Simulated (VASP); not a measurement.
# LaSb (Fm-3m) in VASP: vibrations by perturbation theory with PBEsol

Aim: the vibrations by perturbation theory of LaSb with PBEsol.

Everything below comes from runs of VASP 6.6.1. Logs are shortened: lines on timing, memory, paths and dates and some standing lists are left out, and cuts for length are marked.

### 1 The cell of the first run

Symmetry: Fm-3m, No. 225, cubic system. The conventional cell has a = 6.453 Å, b = 6.453 Å, c = 6.453 Å, α = 90.00°, β = 90.00°, γ = 90.00°. La (site symmetry m-3m) has 6 Sb at 3.23 Å within 4.2 Å. Within 4.2 Å of Sb (site symmetry m-3m) lie 6 La at 3.23 Å.

### 2 Vibrations by perturbation theory, PBEsol

Input file INCAR:

```
SYSTEM = LaSb
ALGO = Normal
EDIFF = 1E-8
ENCUT = 520
GGA = PS
IBRION = 8
ISIF = 2
ISMEAR = 0
LASPH = .True.
LCHARG = .False.
LREAL = .False.
LWAVE = .False.
NBANDS = 15
NELM = 80
NSW = 1
PREC = Accurate
SIGMA = 0.15
```

Input file KPOINTS:

```
k-points
0
Gamma
  10 10 10
  0 0 0
```

Input file POSCAR:

```
LaSb
1.0
    0.0000000000      3.2267270472      3.2267270472
    3.2267270472      0.0000000000      3.2267270472
    3.2267270472      3.2267270472      0.0000000000
La Sb
1 1
Direct
    0.5000000000      0.5000000000      0.5000000000
    0.0000000000      0.0000000000      0.0000000000
```

Potentials or basis: VASP PAW PBE potentials, release 64 (La, Sb).

Launch:

```sh
$ cat potpaw_PBE.64/La/POTCAR potpaw_PBE.64/Sb/POTCAR > POTCAR
$ mpirun -np 1 vasp_std > vasp.out
```

OUTCAR:

```text
SYSTEM = LaSb
   EDIFF = 1E-8
   ENCUT = 520
   GGA = PS
   IBRION = 8
   ISIF = 2
   ISMEAR = 0
   LASPH = .True.
   LREAL = .False.
   NELM = 80
   NSW = 1
   PREC = Accurate

 ion  position               nearest neighbor table
   1  0.500  0.500  0.500-   2 3.23   2 3.23   2 3.23   2 3.23   2 3.23   2 3.23
   2  0.000  0.000  0.000-   1 3.23   1 3.23   1 3.23   1 3.23   1 3.23   1 3.23

  LATTYP: Found a face centered cubic cell.
 ALAT       =     6.4534540944

  Lattice vectors:

 A1 = (   0.0000000000,   3.2267270472,   3.2267270472)
 A2 = (   3.2267270472,   0.0000000000,   3.2267270472)
 A3 = (   3.2267270472,   3.2267270472,   0.0000000000)

Analysis of symmetry for initial positions (statically):
=====================================================================
 Subroutine PRICEL returns:
 Original cell was already a primitive cell.

 Routine SETGRP: Setting up the symmetry group for a
 face centered cubic supercell.

 Subroutine GETGRP returns: Found 48 space group operations
 (whereof 48 operations were pure point group operations)
 out of a pool of 48 trial point group operations.

The static configuration has the point symmetry O_h .

Analysis of symmetry for dynamics (positions and initial velocities):
=====================================================================
 Subroutine PRICEL returns:
 Original cell was already a primitive cell.

 Routine SETGRP: Setting up the symmetry group for a
 face centered cubic supercell.

 Subroutine GETGRP returns: Found 48 space group operations
 (whereof 48 operations were pure point group operations)
 out of a pool of 48 trial point group operations.

The dynamic configuration has the point symmetry O_h .

 Subroutine INISYM returns: Found 48 space group operations
 (whereof 48 operations are pure point group operations),
 and found     1 'primitive' translations

----------------------------------------------------------------------------------------

                                     Primitive cell

  volume of cell :      67.1919

  direct lattice vectors                    reciprocal lattice vectors
     0.000000000  3.226727047  3.226727047    -0.154955778  0.154955778  0.154955778
     3.226727047  0.000000000  3.226727047     0.154955778 -0.154955778  0.154955778
     3.226727047  3.226727047  0.000000000     0.154955778  0.154955778 -0.154955778

  length of vectors
     4.563281152  4.563281152  4.563281152     0.268391280  0.268391280  0.268391280

  position of ions in fractional coordinates (direct lattice)
     0.500000000  0.500000000  0.500000000
     0.000000000  0.000000000  0.000000000

  ion indices of the primitive-cell ions
   primitive index   ion index
                 1           1
                 2           2

----------------------------------------------------------------------------------------

 KPOINTS: k-points

Automatic generation of k-mesh.
 Grid dimensions read from file:
 generate k-points for:   10   10   10

 Generating k-lattice:

  Cartesian coordinates                     Fractional coordinates (reciprocal lattice)
    -0.015495578  0.015495578  0.015495578     0.100000000  0.000000000  0.000000000
     0.015495578 -0.015495578  0.015495578     0.000000000  0.100000000  0.000000000
     0.015495578  0.015495578 -0.015495578     0.000000000  0.000000000  0.100000000

  Length of vectors
     0.026839128  0.026839128  0.026839128

  Shift w.r.t. Gamma in fractional coordinates (k-lattice)
     0.000000000  0.000000000  0.000000000
[... 85 lines left out ...]
  volume of cell :       67.19
 maximum number of plane-waves:      1835
 NGX is ok and might be reduce to    36
   NGX = 17   NGY = 17   NGZ = 17

--------------------------------------- Ionic step        1  -------------------------------------------

 number of electron      15.9999999 magnetization

 Free energy of the ion-electron system (eV)
  ---------------------------------------------------
  ext. energy  EPLUGINS =         0.00000000
  ---------------------------------------------------
  free energy    TOTEN  =       -12.41316316 eV

  energy without entropy =      -12.41046861  energy(sigma->0) =      -12.41181589

 E-fermi :   6.7318     XC(G=0):  -9.6040

 val. band max:        6.6093446186   @ k =   0.1000   0.0000   0.0000
 cond. band min:       6.7370044944   @ k =   0.1000   0.1000   0.0000
 fundamental gap:      0.1276598758
 Fermi energy:         6.7318384291

 k-point     1 :       0.0000    0.0000    0.0000
  band No.  band energies     occupation
      1     -25.7051      2.00000
      2      -9.3280      2.00000
      3      -9.3280      2.00000
      4      -9.3280      2.00000
      5      -2.2642      2.00000
      6       6.9719      0.02363
      7       6.9719      0.02363
      8       6.9719      0.02363
      9       7.9725      0.00000
     10       7.9725      0.00000
     11       7.9725      0.00000
     12       8.7196      0.00000
     13       8.7196      0.00000
     14       8.7998      0.00000
[... 401 lines left out ...]
      2      -9.5635      2.00000
      3      -9.4169      2.00000
      4      -9.4075      2.00000
      5      -1.5423      2.00000
      6       4.6089      2.00000
      7       5.9322      2.00000
      8       6.2266      2.00000
      9       7.0519      0.00255
     10       8.9730      0.00000
     11       9.0075      0.00000
     12       9.0446      0.00000
     13       9.0556      0.00000
     14       9.1627      0.00000
     15       9.3195      0.00000

 [... further k-points ...]

------------------------ aborting loop because EDIFF is reached ----------------------------------------

  FORCE on cell =-STRESS in cart. coord.  units (eV):
  Direction    XX          YY          ZZ          XY          YZ          ZX
  --------------------------------------------------------------------------------------
  -------------------------------------------------------------------------------------
  Total       -0.0174848     -0.0174848     -0.0174848      0.0000000      0.0000000     -0.0000000
  in kB       -0.4169224     -0.4169224     -0.4169224      0.0000000      0.0000000     -0.0000000
  external PRESSURE =      -0.4169224 kB  Pullay stress =       0.0000000 kB

 VOLUME and BASIS-vectors are now :
 -----------------------------------------------------------------------------
  energy-cutoff  :      520.00
  volume of cell :       67.19
      direct lattice vectors                 reciprocal lattice vectors
     0.000000000  3.226727047  3.226727047    -0.154955778  0.154955778  0.154955778
     3.226727047  0.000000000  3.226727047     0.154955778 -0.154955778  0.154955778
     3.226727047  3.226727047  0.000000000     0.154955778  0.154955778 -0.154955778

 POSITION                                       TOTAL-FORCE (eV/Angst)
 -----------------------------------------------------------------------------------
      3.22673      3.22673      3.22673         0.000000     -0.000000     -0.000000
      0.00000      0.00000      0.00000        -0.000000      0.000000      0.000000
 -----------------------------------------------------------------------------------
    total drift:                                0.000000      0.000000      0.000000

  FREE ENERGIE OF THE ION-ELECTRON SYSTEM (eV)
  ---------------------------------------------------
  free  energy   TOTEN  =       -12.4131631597 eV

  energy  without entropy=      -12.4104686120  energy(sigma->0) =      -12.41181589

[... ionic steps 2 to 3 ...]

--------------------------------------- Ionic step        4  -------------------------------------------

------------------------ aborting loop because EDIFF is reached ----------------------------------------

[... ionic steps 5 to 6 ...]

--------------------------------------- Ionic step        7  -------------------------------------------

 Free energy of the ion-electron system (eV)
  ---------------------------------------------------
  ---------------------------------------------------
  free energy    TOTEN  =        -0.02913868 eV

  energy without entropy =       -0.02913868

------------------------ aborting loop because EDIFF is reached ----------------------------------------

 INTERNAL STRAIN TENSOR  FOR ION    2  DIRECTION 1   (eV/Angst):
 -----------------------------------------------------------------------------
    -0.01282  0.00000 -0.00000
    -0.00000  0.00196  0.00000
     0.00000  0.00000  0.00196

 INTERNAL STRAIN TENSOR FOR ION    2 for displacements in x,y,z  (eV/Angst):
          X           Y           Z          XY          YZ          ZX
  --------------------------------------------------------------------------------
  x     0.00000     0.00000     0.00000     0.00000     0.00000     0.00000
  y     0.00000     0.00000     0.00000     0.00000     0.00000     0.00000
  z     0.00000     0.00000     0.00000     0.00000     0.00000     0.00000

 SECOND DERIVATIVES (NOT SYMMETRIZED)
 ------------------------------------
               1X          1Y          1Z          2X          2Y          2Z
  1X    -3.840841    0.000000    0.000000    3.840841    0.000000    0.000000
  1Y     0.000000   -3.840841    0.000000    0.000000    3.840841    0.000000
  1Z     0.000000    0.000000   -3.840841    0.000000    0.000000    3.840841
  2X     3.865174    0.000000    0.000000   -3.865174    0.000000    0.000000
  2Y     0.000000    3.865174    0.000000    0.000000   -3.865174    0.000000
  2Z     0.000000    0.000000    3.865174    0.000000    0.000000   -3.865174

 Eigenvectors and eigenvalues of the dynamical matrix
 ----------------------------------------------------

   1 f  =    3.810128 THz    23.939739 2PiTHz  127.092182 cm-1    15.757415 meV
             X         Y         Z           dx          dy          dz
      3.226727  3.226727  3.226727     0.000000    0.000000   -0.682298
      0.000000  0.000000  0.000000     0.000000    0.000000    0.731075
[... 21 lines left out ...]
   6 f/i=    0.006001 THz     0.037707 2PiTHz    0.200182 cm-1     0.024819 meV
             X         Y         Z           dx          dy          dz
      3.226727  3.226727  3.226727     0.279520    0.388411    0.552698
      0.000000  0.000000  0.000000     0.260870    0.362497    0.515822

--------------------------------------------------------------------------------------------------------

 ELASTIC MODULI CONTR FROM IONIC RELAXATION (kBar)
 Direction    XX          YY          ZZ          XY          YZ          ZX
 --------------------------------------------------------------------------------
 XX           0.0000      0.0000      0.0000      0.0000      0.0000      0.0000
 YY           0.0000      0.0000      0.0000      0.0000      0.0000      0.0000
 ZZ           0.0000      0.0000      0.0000      0.0000      0.0000      0.0000
 XY           0.0000      0.0000      0.0000      0.0000      0.0000      0.0000
 YZ           0.0000      0.0000      0.0000      0.0000      0.0000      0.0000
 ZX           0.0000      0.0000      0.0000      0.0000      0.0000      0.0000
 --------------------------------------------------------------------------------
```

It took 17 min on 1 thread of Oxide Virtual Turin-like, shared host; peak memory 0.41 GiB.

What came out:

```yaml
Highest_phonon_frequency_at_Γ: 127 cm⁻¹
```

Phonon frequencies in cm⁻¹ (negative: imaginary):
```
              q point        frequencies
(0.000, 0.000, 0.000)  0 0 0 127 127 127
```

Caveat: the PAW data sets were made with another functional, which shifts forces and pressure a little; spin-orbit coupling is left out, which moves the levels of the heavy elements.
